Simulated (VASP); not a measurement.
All values below come from LDA (Ceperley-Alder, Perdew-Zunger), VASP's LDA PAW potentials (set 64) (plane waves; VASP 6.6.1).

Input for VASP

**KPOINTS**
```
kpoints
0
G
  16 16 16
```

### INCAR
```
ALGO = Normal
EDIFF = 1E-8
EDIFFG = -0.001
ENCUT = 400
IBRION = 1
ISIF = 2
ISMEAR = 1
LASPH = .TRUE.
LCHARG = .FALSE.
LMAXMIX = 4
LREAL = .FALSE.
LWAVE = .FALSE.
NELM = 100
NSW = 30
PREC = Accurate
SIGMA = 0.1
SYSTEM = Cu
```

### POSCAR
```
Cu
1
    0.0000000000     1.7714880622     1.7714880622
    1.7714880622     0.0000000000     1.7714880622
    1.7714880622     1.7714880622     0.0000000000
Cu
1
Direct
  0.0000000000   0.0000000000   0.0000000000
```

POTCAR, in this order: Cu (LDA.64 set). Program: vasp_std.

The run wrote:

### OSZICAR
```
       N       E                     dE             d eps       ncg     rms          rms(c)
DAV:   1     0.296265055350E+02    0.29627E+02   -0.48964E+03  2715   0.175E+03
DAV:   2    -0.535966410950E+01   -0.34986E+02   -0.32979E+02  2638   0.181E+02
DAV:   3    -0.571313007535E+01   -0.35347E+00   -0.35240E+00  3012   0.268E+01
DAV:   4    -0.571591540614E+01   -0.27853E-02   -0.27851E-02  3210   0.209E+00
DAV:   5    -0.571594487715E+01   -0.29471E-04   -0.29471E-04  3115   0.168E-01    0.802E+00
DAV:   6    -0.510000708603E+01    0.61594E+00   -0.17772E+01  2740   0.101E+02    0.386E+00
DAV:   7    -0.472538581027E+01    0.37462E+00   -0.26890E+00  2789   0.392E+01    0.602E-01
DAV:   8    -0.471058206855E+01    0.14804E-01   -0.62620E-03  2862   0.143E+00    0.310E-01
DAV:   9    -0.470874463676E+01    0.18374E-02   -0.10200E-02  2928   0.216E+00    0.162E-02
DAV:  10    -0.470875602212E+01   -0.11385E-04   -0.27943E-05  3411   0.931E-02    0.541E-03
DAV:  11    -0.470875795394E+01   -0.19318E-05   -0.69517E-07  3036   0.170E-02    0.546E-04
DAV:  12    -0.470875795448E+01   -0.54115E-09   -0.10973E-08  2221   0.234E-03
   1 F= -.47087580E+01 E0= -.47087641E+01  d E =-.470876E+01
```

File OUTCAR:
```
------------------------ aborting loop because EDIFF is reached ----------------------------------------
  FORCE on cell =-STRESS in cart. coord.  units (eV):
  Direction    XX          YY          ZZ          XY          YZ          ZX
  --------------------------------------------------------------------------------------
  Total       -0.2486355     -0.2486355     -0.2486355     -0.0000000      0.0000000      0.0000000
  in kB      -35.8285289    -35.8285289    -35.8285289     -0.0000000      0.0000000      0.0000000
  external PRESSURE =     -35.8285289 kB  Pullay stress =       0.0000000 kB
  volume of cell :       11.12
      direct lattice vectors                 reciprocal lattice vectors
     0.000000000  1.771488062  1.771488062    -0.282248586  0.282248586  0.282248586
     1.771488062  0.000000000  1.771488062     0.282248586 -0.282248586  0.282248586
     1.771488062  1.771488062  0.000000000     0.282248586  0.282248586 -0.282248586
 POSITION                                       TOTAL-FORCE (eV/Angst)
 -----------------------------------------------------------------------------------
      0.00000      0.00000      0.00000         0.000000      0.000000      0.000000
 -----------------------------------------------------------------------------------
    total drift:                                0.000000     -0.000000      0.000000
  FREE ENERGIE OF THE ION-ELECTRON SYSTEM (eV)
  ---------------------------------------------------
  free  energy   TOTEN  =        -4.7087579545 eV

  energy  without entropy=       -4.7087762662  energy(sigma->0) =       -4.70876406

 reached required accuracy - stopping structural energy minimisation
```
(Selected blocks of OUTCAR.)

The compound is Cu in the fcc structure. This cell is one point of a volume scan, at 1.02 of the reference volume.
